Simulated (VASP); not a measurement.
OSZICAR of a VASP run on BN (zinc blende):

File OSZICAR:
```
       N       E                     dE             d eps       ncg     rms          rms(c)
DAV:   1     0.130398373085E+02    0.13040E+02   -0.57191E+03  1384   0.114E+03
DAV:   2    -0.190931239880E+02   -0.32133E+02   -0.30810E+02  1864   0.212E+02
DAV:   3    -0.193393703657E+02   -0.24625E+00   -0.24625E+00  1600   0.212E+01
DAV:   4    -0.193395919413E+02   -0.22158E-03   -0.22158E-03  1832   0.583E-01
DAV:   5    -0.193395920132E+02   -0.71914E-07   -0.71914E-07  1544   0.811E-03    0.672E+00
DAV:   6    -0.184587750450E+02    0.88082E+00   -0.31335E+00  1824   0.139E+01    0.336E+00
DAV:   7    -0.183636279098E+02    0.95147E-01   -0.11169E-01  1784   0.315E+00    0.189E+00
DAV:   8    -0.183421100564E+02    0.21518E-01   -0.43084E-02  1488   0.175E+00    0.194E-01
DAV:   9    -0.183421297698E+02   -0.19713E-04   -0.39743E-04  1360   0.243E-01    0.773E-02
DAV:  10    -0.183421446018E+02   -0.14832E-04   -0.71438E-05  1928   0.935E-02    0.136E-02
DAV:  11    -0.183421460773E+02   -0.14755E-05   -0.25164E-06  1448   0.155E-02    0.490E-03
DAV:  12    -0.183421461240E+02   -0.46717E-07   -0.60472E-07   672   0.692E-03
   1 F= -.17627967E+02 E0= -.17627967E+02  d E =-.176280E+02
```

Which electronic solver shows in the log?

It is blocked Davidson (ALGO = Normal, or the opening steps of other solvers). The INCAR had ALGO = Normal.

Can the final energy be trusted as converged?

The calculation finished and met its thresholds. It stopped with EDIFF = 1E-6, NELM = 100, NSW = 40 and EDIFFG = -0.02 after 1 ionic step (PBEsol GGA, plane waves, VASP's PBE PAW potentials (set 64)).

The compound is BN in the zinc blende structure. It was relaxed first under an external pressure of 10 GPa.
